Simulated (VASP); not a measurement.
Output of a VASP run:

OSZICAR:
```
       N       E                     dE             d eps       ncg     rms          rms(c)
DAV:   1     0.373789124190E+02    0.37379E+02   -0.62947E+03   920   0.131E+03
DAV:   2    -0.132886939107E+02   -0.50668E+02   -0.48878E+02  1184   0.220E+02
DAV:   3    -0.190697066868E+02   -0.57810E+01   -0.57593E+01  1568   0.627E+01
DAV:   4    -0.194181853272E+02   -0.34848E+00   -0.34803E+00  1394   0.151E+01
DAV:   5    -0.194251371318E+02   -0.69518E-02   -0.69510E-02  1376   0.211E+00    0.406E+00
DAV:   6    -0.173811051998E+02    0.20440E+01   -0.89550E-01  1364   0.773E+00    0.421E+00
DAV:   7    -0.171485750173E+02    0.23253E+00   -0.26340E-01   988   0.598E+00    0.159E+00
DAV:   8    -0.180957477289E+02   -0.94717E+00   -0.47995E-01   986   0.588E+00    0.108E+00
DAV:   9    -0.173161215919E+02    0.77963E+00   -0.19480E-01   938   0.554E+00    0.632E-01
DAV:  10    -0.171374803256E+02    0.17864E+00   -0.13189E-01  1084   0.511E+00    0.177E-01
DAV:  11    -0.171417972898E+02   -0.43170E-02   -0.21150E-03  1520   0.541E-01    0.190E-01
DAV:  12    -0.173724412876E+02   -0.23064E+00   -0.95709E-02   928   0.467E+00    0.237E-01
DAV:  13    -0.173525605520E+02    0.19881E-01   -0.17067E-02   932   0.170E+00    0.232E-01
DAV:  14    -0.173541246912E+02   -0.15641E-02   -0.34567E-03   948   0.801E-01    0.111E-01
DAV:  15    -0.173740572924E+02   -0.19933E-01   -0.55479E-03   932   0.961E-01    0.630E-02
DAV:  16    -0.173779724292E+02   -0.39151E-02   -0.17953E-03   940   0.567E-01    0.648E-02
DAV:  17    -0.173781397790E+02   -0.16735E-03   -0.43733E-05  1454   0.845E-02    0.607E-02
DAV:  18    -0.173781505418E+02   -0.10763E-04   -0.18550E-05  1044   0.490E-02    0.527E-02
DAV:  19    -0.173781845538E+02   -0.34012E-04   -0.84608E-06  1060   0.388E-02    0.442E-02
DAV:  20    -0.173781833192E+02    0.12346E-05   -0.24583E-06  1120   0.196E-02    0.426E-02
DAV:  21    -0.173781852777E+02   -0.19585E-05   -0.48754E-07   992   0.116E-02    0.403E-02
DAV:  22    -0.173781879703E+02   -0.26926E-05   -0.34475E-06   950   0.237E-02    0.347E-02
DAV:  23    -0.173781917808E+02   -0.38104E-05   -0.69890E-07  1206   0.883E-03    0.325E-02
DAV:  24    -0.173781925178E+02   -0.73705E-06   -0.97875E-07   976   0.921E-03    0.259E-02
DAV:  25    -0.173781952823E+02   -0.27645E-05   -0.73730E-07  1032   0.981E-03    0.217E-02
DAV:  26    -0.173781982825E+02   -0.30002E-05   -0.19964E-06   948   0.163E-02    0.150E-02
DAV:  27    -0.173782000390E+02   -0.17565E-05   -0.83108E-07  1320   0.870E-03    0.124E-02
DAV:  28    -0.173782020277E+02   -0.19886E-05   -0.42635E-07   948   0.806E-03    0.736E-03
DAV:  29    -0.173782028761E+02   -0.84839E-06   -0.21299E-07   948   0.707E-03    0.477E-03
DAV:  30    -0.173782035758E+02   -0.69973E-06   -0.15462E-07   948   0.542E-03    0.256E-03
DAV:  31    -0.173782035914E+02   -0.15604E-07   -0.37243E-08   500   0.289E-03
   1 F= -.17378204E+02 E0= -.17378204E+02  d E =-.796809E-20
```

### OUTCAR
```
------------------------ aborting loop because EDIFF is reached ----------------------------------------
  FORCE on cell =-STRESS in cart. coord.  units (eV):
  Direction    XX          YY          ZZ          XY          YZ          ZX
  --------------------------------------------------------------------------------------
  Total        0.0104449      0.0104449      0.0075735     -0.3393198      0.0000000      0.0000000
  in kB        0.3647569      0.3647569      0.2644804    -11.8496743      0.0000000      0.0000000
  external PRESSURE =       0.3313314 kB  Pullay stress =       0.0000000 kB
  volume of cell :       45.88
      direct lattice vectors                 reciprocal lattice vectors
     0.042623749  2.841583239  2.841583239    -0.178637812  0.178637812  0.175958245
     2.841583239  0.042623749  2.841583239     0.178637812 -0.178637812  0.175958245
     2.884206988  2.884206988  0.000000000     0.173357877  0.173357877 -0.175958245
 POSITION                                       TOTAL-FORCE (eV/Angst)
 -----------------------------------------------------------------------------------
      1.44210      1.44210      1.42079        -0.000000     -0.000000     -0.006591
      4.32631      4.32631      4.26237         0.000000      0.000000      0.006591
      0.00000      0.00000      0.00000         0.000000     -0.000000      0.000000
 -----------------------------------------------------------------------------------
    total drift:                                0.000000     -0.000000      0.000000
  FREE ENERGIE OF THE ION-ELECTRON SYSTEM (eV)
  ---------------------------------------------------
  free  energy   TOTEN  =       -17.3782035914 eV

  energy  without entropy=      -17.3782035914  energy(sigma->0) =      -17.37820359
```
(Selected blocks of OUTCAR.)

POSCAR:
```
Li2S
1
    0.0426237486     2.8415832394     2.8415832394
    2.8415832394     0.0426237486     2.8415832394
    2.8842069880     2.8842069880     0.0000000000
Li S
2 1
Direct
  0.2500000000   0.2500000000   0.2500000000
  0.7500000000   0.7500000000   0.7500000000
  0.0000000000   0.0000000000   0.0000000000
```

Question: Reconstruct the remaining input files.

Answer: Several could match; the one computed here: the input of the run itself, r2SCAN meta-GGA, plane waves, VASP's PBE PAW potentials (set 64).

**KPOINTS**
```
Automatic mesh
0
Gamma
6 6 6
0 0 0
```

**INCAR**
```
SYSTEM  =  Li2S
PREC  =  Accurate; ENCUT  =  600; LREAL  =  .False.
LASPH  =  .True.
EDIFF  =  1E-7; NELM  =  100; ALGO  =  Normal
LMIXTAU  =  .True.
ISMEAR  =  0; SIGMA  =  0.05
METAGGA  =  R2SCAN
ISIF  =  2
LWAVE  =  .False.; LCHARG  =  .False.
```

POTCAR, in this order: Li_sv S (PBE.64 set). Program: vasp_std.

The compound is Li2S in the antifluorite structure. This cell was strained or had an atom moved on purpose.
